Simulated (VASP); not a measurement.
Here is a VASP 6.6.1 calculation.

File INCAR:

```
SYSTEM = Hf3SnS4
ALGO = Fast
EDIFF = 1E-4
EDIFFG = -0.08
ENCUT = 520
GGA = PE
IBRION = 2
ISIF = 3
ISMEAR = 0
LASPH = .True.
LCHARG = .False.
LREAL = .False.
LWAVE = .False.
NELM = 60
NSW = 24
PREC = Normal
SIGMA = 0.15
```

File KPOINTS:

```
k-points
0
Gamma
  3 3 3
  0 0 0
```

Contents of POSCAR:

```
Hf3SnS4
1.0
    5.8538229500      0.0000000000      0.0000000000
    0.0000000000      5.8538229500      0.0000000000
    0.0000000000      0.0000000000      5.8538229500
Hf Sn S
3 1 4
Direct
    0.5000000000      0.0000000000      0.0000000000
    0.0000000000      0.0000000000      0.5000000000
    0.0000000000      0.5000000000      0.0000000000
    0.0000000000      0.0000000000      0.0000000000
    0.2443128800      0.7556871200      0.7556871200
    0.7556871200      0.7556871200      0.2443128800
    0.7556871200      0.2443128800      0.7556871200
    0.2443128800      0.2443128800      0.2443128800
```

Potentials or basis: VASP PAW PBE potentials, release 64 (Hf_pv, Sn_d, S).

Run with:

```bash
$ cat potpaw_PBE.64/Hf_pv/POTCAR potpaw_PBE.64/Sn_d/POTCAR potpaw_PBE.64/S/POTCAR > POTCAR
$ mpirun -np 1 vasp_std > vasp.out
```

(1) What does it give for the relaxed cell?

(2) What does it give for the band gap on the k mesh?

(3) Predict the relaxed volume.

(4) What does it give for the space group after relaxing (to 0.05 Å)?

Results:

(1) a = 5.608 Å, b = 5.608 Å, c = 5.608 Å, α = 90.00°, β = 90.00°, γ = 90.00°.

(2) 0.63 eV, indirect (least direct gap 0.91 eV).

(3) 22.04 Å³/atom.

(4) P-43m (No. 215).

Caveat: spin-orbit coupling is left out, which moves the levels of the heavy elements; an odd mesh through Γ misses points on the zone boundary, where band edges often lie.

Time and hardware: the PBE cell relaxation behind this (8 atoms in its input) took 2.6 min of wall time on one MPI rank of Intel Xeon Platinum 8488C (Sapphire Rapids). The host was shared, so the time is rough.
